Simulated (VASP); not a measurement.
OSZICAR of a VASP run on CsI (CsCl type):

### OSZICAR
```
       N       E                     dE             d eps       ncg     rms          rms(c)
DAV:   1    -0.653837694140E+01   -0.65384E+01   -0.50160E-01   240   0.642E+00    0.320E+00
DAV:   2    -0.653977150849E+01   -0.13946E-02   -0.61689E-03   260   0.621E-01    0.194E+00
DAV:   3    -0.653904450160E+01    0.72701E-03   -0.58818E-04   272   0.180E-01    0.113E+00
DAV:   4    -0.653880246575E+01    0.24204E-03   -0.18780E-04   252   0.972E-02    0.647E-01
DAV:   5    -0.653872565353E+01    0.76812E-04   -0.55499E-05   264   0.566E-02    0.372E-01
DAV:   6    -0.653870082516E+01    0.24828E-04   -0.15850E-05   328   0.317E-02    0.214E-01
DAV:   7    -0.653869343145E+01    0.73937E-05   -0.45772E-06   252   0.174E-02    0.124E-01
DAV:   8    -0.653869140659E+01    0.20249E-05   -0.14013E-06   140   0.106E-02    0.720E-02
DAV:   9    -0.653869111769E+01    0.28889E-06   -0.89608E-07   128   0.817E-03
   1 F= -.65386911E+01 E0= -.65386911E+01  d E =-.161321E-10
       N       E                     dE             ncg
```

Problem. Which electronic solver shows in the log?

Solution. It is blocked Davidson (ALGO = Normal, or the opening steps of other solvers). The INCAR had ALGO = Normal.

Problem. Can the final energy be trusted as converged?

Solution. The calculation finished and met its thresholds. It stopped with EDIFF = 1E-6, NELM = 60 (HSEsol screened hybrid, plane waves, VASP's PBE PAW potentials (set 64)).

The compound is CsI in the CsCl type structure. It was relaxed first, which changed the volume by +7 %. The cell's shape comes from a PBE relaxation.
